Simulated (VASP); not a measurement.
# HfBe2 (P6/mmm) in VASP: further runs, part 2 of 2

VASP 6.6.1.

### 3 Single point, PBEsol

This run uses another cell than the first one, of 12.97 Å³/atom, 1.010 times its volume.

File INCAR:

```
  PREC = Accurate
  ENCUT = 520
  EDIFF = 1E-7
  ISMEAR = -1
  SIGMA = 0.05
  LREAL = F
  LASPH = T
  NELM = 80
  ALGO = Normal
  ISIF = 2
  LWAVE = F
  LCHARG = F
  GGA = PS
  NBANDS = 14
```

File KPOINTS:

```
Automatic mesh
0
Gamma
  6 6 7
```

File POSCAR:

```
HfBe2
1.0
    3.7827680262      0.0000000000      0.0000000000
   -1.8913840131      3.2759732073      0.0000000000
    0.0000000000      0.0000000000      3.1396826913
Hf Be
1 2
Direct
    0.0000000000      0.0000000000      0.0000000000
    0.3333333333      0.6666666667      0.5000000000
    0.6666666667      0.3333333333      0.5000000000
```

Potentials or basis: VASP PAW PBE potentials, release 64 (Hf_pv, Be).

Command:

```
$ cat potpaw_PBE.64/Hf_pv/POTCAR potpaw_PBE.64/Be/POTCAR > POTCAR
$ mpirun -np 1 vasp_std > vasp.out
```

OUTCAR:

```text
PREC = Accurate
   ENCUT = 520
   EDIFF = 1E-7
   ISMEAR = -1
   LREAL = F
   LASPH = T
   NELM = 80
   ISIF = 2
   GGA = PS

 ion  position               nearest neighbor table
   1  0.000  0.000  0.000-   2 2.69   3 2.69   2 2.69   3 2.69   2 2.69   2 2.69   3 2.69   3 2.69
                             3 2.69   3 2.69   2 2.69   2 2.69
   2  0.333  0.667  0.500-   3 2.18   3 2.18   3 2.18   1 2.69   1 2.69   1 2.69   1 2.69   1 2.69
                             1 2.69
   3  0.667  0.333  0.500-   2 2.18   2 2.18   2 2.18   1 2.69   1 2.69   1 2.69   1 2.69   1 2.69
                             1 2.69

  LATTYP: Found a hexagonal cell.
 ALAT       =     3.7827680262
 C/A-ratio  =     0.8299960953

  Lattice vectors:

 A1 = (   3.7827680262,   0.0000000000,   0.0000000000)
 A2 = (  -1.8913840131,   3.2759732073,   0.0000000000)
 A3 = (   0.0000000000,   0.0000000000,   3.1396826913)

Analysis of symmetry for initial positions (statically):
=====================================================================
 Subroutine PRICEL returns:
 Original cell was already a primitive cell.

 Routine SETGRP: Setting up the symmetry group for a
 hexagonal supercell.

 Subroutine GETGRP returns: Found 24 space group operations
 (whereof 24 operations were pure point group operations)
 out of a pool of 24 trial point group operations.

The static configuration has the point symmetry D_6h.

Analysis of symmetry for dynamics (positions and initial velocities):
=====================================================================
 Subroutine PRICEL returns:
 Original cell was already a primitive cell.

 Routine SETGRP: Setting up the symmetry group for a
 hexagonal supercell.

 Subroutine GETGRP returns: Found 24 space group operations
 (whereof 24 operations were pure point group operations)
 out of a pool of 24 trial point group operations.

The dynamic configuration has the point symmetry D_6h.

 Subroutine INISYM returns: Found 24 space group operations
 (whereof 24 operations are pure point group operations),
 and found     1 'primitive' translations

[... 125 lines left out ...]
   LEPSILON=     F    determine dielectric tensor
   LRPA    =     F    only Hartree local field effects (RPA)
 non-spin polarized calculation
  energy-cutoff  :      520.00
  volume of cell :       38.91
 maximum number of plane-waves:      1060
   NGX = 15   NGY = 15   NGZ = 11

 number of electron      13.9999998 magnetization

 Free energy of the ion-electron system (eV)
  ---------------------------------------------------
  ext. energy  EPLUGINS =         0.00000000
  ---------------------------------------------------
  free energy    TOTEN  =       -18.98353143 eV

  energy without entropy =      -18.96630847  energy(sigma->0) =      -18.97491995

 E-fermi :   4.4270     XC(G=0): -10.9976

 val. band max:        4.4175272063   @ k =   0.1667   0.1667   0.1429
 cond. band min:       4.4802784492   @ k =   0.5000   0.0000   0.2857
 fundamental gap:      0.0627512429
 Fermi energy:         4.4269874508

 k-point     1 :       0.0000    0.0000    0.0000
  band No.  band energies     occupation
      1     -25.3699      2.00000
      2     -25.3699      2.00000
      3     -25.0544      2.00000
      4      -3.5751      2.00000
      5       3.3895      2.00000
      6       3.3895      2.00000
      7       4.0207      1.99941
      8       8.4889      0.00000
      9       9.1302      0.00000
     10       9.1302      0.00000
     11      10.1567      0.00000
     12      10.1567      0.00000
     13      10.5493      0.00000
     14      13.0395      0.00000
[... 377 lines left out ...]
      1     -25.5012      2.00000
      2     -25.4022      2.00000
      3     -25.3396      2.00000
      4       0.1632      2.00000
      5       1.6760      2.00000
      6       3.0990      2.00000
      7       3.2405      2.00000
      8       4.2708      1.91569
      9       7.8366      0.00000
     10      10.0783      0.00000
     11      10.8124      0.00000
     12      11.4321      0.00000
     13      12.5337      0.00000
     14      14.8004      0.00000

 [... further k-points ...]
[... 5 lines left out ...]
  --------------------------------------------------------------------------------------
  -------------------------------------------------------------------------------------
  Total       -0.2746199     -0.2746199     -0.3239375      0.0000000     -0.0000000      0.0000000
  in kB      -11.3085456    -11.3085456    -13.3393911      0.0000000     -0.0000000      0.0000000
  external PRESSURE =     -11.9854941 kB  Pullay stress =       0.0000000 kB

 VOLUME and BASIS-vectors are now :
 -----------------------------------------------------------------------------
  energy-cutoff  :      520.00
  volume of cell :       38.91
      direct lattice vectors                 reciprocal lattice vectors
     3.782768026  0.000000000  0.000000000     0.264356681  0.152626401  0.000000000
    -1.891384013  3.275973207  0.000000000     0.000000000  0.305252802  0.000000000
     0.000000000  0.000000000  3.139682691     0.000000000  0.000000000  0.318503524

 POSITION                                       TOTAL-FORCE (eV/Angst)
 -----------------------------------------------------------------------------------
      0.00000      0.00000      0.00000        -0.000000      0.000000     -0.000000
     -0.00000      2.18398      1.56984        -0.000000      0.000000     -0.000000
      1.89138      1.09199      1.56984         0.000000     -0.000000      0.000000
 -----------------------------------------------------------------------------------
    total drift:                               -0.000000      0.000000      0.000000

  FREE ENERGIE OF THE ION-ELECTRON SYSTEM (eV)
  ---------------------------------------------------
  free  energy   TOTEN  =       -18.9835314279 eV

  energy  without entropy=      -18.9663084741  energy(sigma->0) =      -18.97491995
```

OSZICAR:

```text
N       E                     dE             d eps       ncg     rms          rms(c)
DAV:   1     0.178650206840E+02    0.17865E+02   -0.69394E+03   784   0.896E+02
DAV:   2    -0.196765121437E+02   -0.37542E+02   -0.35247E+02  1000   0.187E+02
DAV:   3    -0.208211932522E+02   -0.11447E+01   -0.11321E+01  1066   0.236E+01
DAV:   4    -0.208314127150E+02   -0.10219E-01   -0.10214E-01   892   0.275E+00
DAV:   5    -0.208315273342E+02   -0.11462E-03   -0.11461E-03  1114   0.252E-01    0.499E+01
DAV:   6    -0.191534083734E+02    0.16781E+01   -0.21273E+00   934   0.881E+00    0.355E+01
DAV:   7    -0.190677646097E+02    0.85644E-01   -0.12130E+00  1000   0.683E+00    0.586E+00
DAV:   8    -0.189866207638E+02    0.81144E-01   -0.34544E-01   874   0.355E+00    0.113E+00
DAV:   9    -0.189835608756E+02    0.30599E-02   -0.19858E-02   974   0.107E+00    0.435E-01
DAV:  10    -0.189835428990E+02    0.17977E-04   -0.94372E-04  1024   0.186E-01    0.279E-01
DAV:  11    -0.189835308576E+02    0.12041E-04   -0.67303E-05   988   0.540E-02    0.441E-02
DAV:  12    -0.189835312085E+02   -0.35087E-06   -0.33755E-06   988   0.136E-02    0.130E-02
DAV:  13    -0.189835314577E+02   -0.24920E-06   -0.19344E-07   824   0.261E-03    0.498E-03
DAV:  14    -0.189835314279E+02    0.29783E-07   -0.13591E-08   548   0.872E-04
   1 F= -.18983531E+02 E0= -.18974920E+02  d E =-.172230E-01
```

Run time: 31 s. Hardware: 1 thread of Intel Xeon 6975P-C, shared host; peak memory 0.15 GiB.

What came out:

* Free energy: -18.9835 eV
* Pressure: -1.2 GPa
* Band gap on the k mesh: none (metal or under the smearing width)

Stress tensor (GPa, compression positive):
```
-1.13  0.00  0.00
 0.00 -1.13  0.00
 0.00  0.00 -1.33
```

Levels at points of the mesh, in eV from the Fermi level:
| k point | band 4 | band 5 | band 6 | band 7 | band 8 | band 9 | band 10 | band 11 |
| --- | --- | --- | --- | --- | --- | --- | --- | --- |
| (0.00, 0.00, 0.00) | -8.00 | -1.04 | -1.04 | -0.41 | 4.06 | 4.70 | 4.70 | 5.73 |
| (0.50, 0.00, 0.00) | -5.40 | -4.03 | -0.93 | 0.18 | 1.69 | 3.65 | 3.79 | 4.28 |

Caveat: the PAW data sets were made with another functional, which shifts forces and pressure a little.

### 4 Single point, PBEsol

File INCAR:

```
SYSTEM = HfBe2
ALGO = Normal ; EDIFF = 1E-6
ENCUT = 520 ; GGA = PS
ISIF = 2 ; ISMEAR = -1
LASPH = .True. ; LCHARG = .True.
LELF = .True. ; LREAL = .False.
LVHAR = .True. ; LWAVE = .False.
NBANDS = 14 ; NELM = 60
PREC = Accurate ; SIGMA = 0.05
```

File KPOINTS:

```
k-points
0
Gamma
  7 7 6
  0 0 0
```

File POSCAR:

```
HfBe2
1.0
    3.7759814984      0.0000000000      0.0000000000
   -1.8879907492      3.2700959018      0.0000000000
    0.0000000000      0.0000000000      3.1166229052
Hf Be
1 2
Direct
    0.0000000000      0.0000000000      0.0000000000
    0.3333333333      0.6666666667      0.5000000000
    0.6666666667      0.3333333333      0.5000000000
```

Command:

```
$ cat potpaw_PBE.64/Hf_pv/POTCAR potpaw_PBE.64/Be/POTCAR > POTCAR
$ mpirun -np 1 vasp_std > vasp.out
```

It took 32 s on 1 thread of Intel Xeon 6975P-C, shared host; peak memory 0.16 GiB.

Results (log left out):

```yaml
Free_energy: -19.0005 eV
Pressure: 0.1 GPa
Band_gap_on_the_k_mesh: none (metal or under the smearing width)
```

Stress tensor (GPa, compression positive):
```
0.17 0.00 0.00
0.00 0.17 0.00
0.00 0.00 0.05
```

Levels at points of the mesh, in eV from the Fermi level:
| k point | band 3 | band 4 | band 5 | band 6 | band 7 | band 8 | band 9 | band 10 | band 11 | band 12 |
| --- | --- | --- | --- | --- | --- | --- | --- | --- | --- | --- |
| (0.00, 0.00, 0.00) | -29.41 | -8.04 | -1.08 | -1.08 | -0.42 | 4.18 | 4.79 | 4.79 | 5.75 | 5.75 |
| (0.00, 0.00, 0.50) | -29.69 | -4.79 | -3.77 | 0.38 | 0.38 | 1.85 | 1.85 | 2.89 | 2.89 | 5.83 |

Caveat: the PAW data sets were made with another functional, which shifts forces and pressure a little. Spin-orbit coupling is left out, which matters for the levels of Hf.

### 5 Summary

| cell | k mesh | gap on the mesh (eV) | pressure (GPa) |
| --- | --- | --- | --- |
| P6/mmm, 12.84 Å³/atom | 6 × 6 × 7 | none | 0.1 |
| P6/mmm, 12.97 Å³/atom | 6 × 6 × 7 | none | -1.2 |
| P6/mmm, 12.83 Å³/atom | 7 × 7 × 6 | none | 0.1 |

Alike in all rows: task single point; level PBEsol; potentials or basis VASP PAW PBE potentials, release 64 (Hf_pv, Be); no spin polarisation; cutoff (eV) 520; smearing fermi-dirac 0.05 eV.

Every run on the cell as given and a fine mesh finds a metal.

Caveats: the PAW data sets were made with another functional, which shifts forces and pressure a little.

Absolute energies hang on the potentials; compare differences alone.
